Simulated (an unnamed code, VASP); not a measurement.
ScBr2 (H1 sheet): VASP beside the unnamed code

POSCAR

```
ScBr2
1.0
    3.4989704529      0.0000000000      0.0000000000
   -1.7494852264      3.0301972993      0.0000000000
    0.0000000000      0.0000000000     19.4439000000
Sc Br
1 2
Direct
    0.0000000000      0.0000000000      0.5000000000
    0.3333333333      0.6666666667      0.5885597664
    0.3333333333      0.6666666667      0.4114402336
```

File INCAR.step1:

```
SYSTEM = ScBr2
  PREC = Accurate
  ENCUT = 520
  ISMEAR = -1
  SIGMA = 0.03
  LREAL = .FALSE.
  LASPH = .TRUE.
  NELM = 100
  LDIPOL = .TRUE.
  IDIPOL = 3
  DIPOL = 0.5 0.5 0.500
  NBANDS = 20
  GGA = PE
  ALGO = Normal
  EDIFF = 1E-4
  LWAVE = .TRUE.
  LCHARG = .FALSE.
```

File INCAR.step2:

```
SYSTEM = ScBr2
  PREC = Accurate
  ENCUT = 520
  EDIFF = 1E-7
  ISMEAR = -1
  SIGMA = 0.03
  LREAL = .FALSE.
  LASPH = .TRUE.
  NELM = 100
  ALGO = Normal
  ISIF = 2
  LWAVE = .FALSE.
  LCHARG = .FALSE.
  LDIPOL = .TRUE.
  IDIPOL = 3
  DIPOL = 0.5 0.5 0.500
  METAGGA = R2SCAN
  LMIXTAU = .TRUE.
  NBANDS = 20
  ISTART = 1
```

KPOINTS

```
regular mesh
0
G
  12 12 1
  0 0 0
```

Input for the unnamed code:

```yaml
crystal:
  lattice:
    - [3.4989704529, 0.0, 0.0]
    - [-1.7494852264, 3.0301972993, 0.0]
    - [0.0, 0.0, 19.4439]
  atoms:
    - { symbol: Sc, position: [0.0, 0.0, 0.5] }
    - { symbol: Br, position: [0.3333333333, 0.6666666667, 0.5885597664] }
    - { symbol: Br, position: [0.3333333333, 0.6666666667, 0.4114402336] }
kpoints:
  mp_grid: { grid: [12, 12, 1] }
  band_path:
    path:
      - [0.0, 0.0, 0.0]
      - [0.5, 0.0, 0.0]
      - [0.3333333333, 0.3333333333, 0.0]
      - [0.0, 0.0, 0.0]
      - [0.0, 0.0, 0.5]
      - [0.5, 0.0, 0.5]
      - [0.3333333333, 0.3333333333, 0.5]
      - [0.0, 0.0, 0.5]
      - [0.5, 0.0, 0.5]
    npoints: 8
scf:
  occupations: { method: fermi_dirac, width: 0.03 }
hamiltonian:
  xc: r2scan
  pseudopotentials: { kind: paw }
output:
  forces: true
  stress: true
  eigenvalues: true
efield:
  axis: 3
  amplitude: 0
  dipole_correction: true
```

Change from the starting cell: plane stretched by 0.95, PAW files.

Alike in both runs: task single point; functional r2SCAN; k mesh 12 × 12 × 1; occupations fermi-dirac, width 0.03 eV; no spin polarisation.

```csv
,VASP,unnamed code
version,VASP 6.6.1,unnamed code
potentials or method,"VASP PAW PBE potentials, release 64 (Sc_sv, Br)","PAW with the unnamed code's default frozen-core files, scalar-relativistic"
plane-wave cutoff (eV),520,500
valence electrons in the cell,25,25
```

VASP gave:

```
rms of the force components (eV/Å) : 0.239
```

Task: Estimate the unnamed code's values.

Result: rms of the force components (eV/Å): 0.216.

Atom by atom the forces differ by 0.024 eV/Å (rms over components).

Caveats: the PAW data sets were made with another functional, which shifts forces and pressure a little (VASP); an odd number of electrons without spin polarisation forces a metal; a magnetic or distorted state may lie lower.

Time and hardware:

- unnamed code: 13 s of wall time on 2 threads of an Arm Neoverse V2, started by `dft run input.yaml --threads 2 --pin off --max-ram 4096MiB --backend cpu --events-out ev --progress --plain --runs-dir out`.

Each run was timed once on a host shared with other jobs, which can slow it. A run may also have computed things that aren't shown. The unnamed code was a development build.
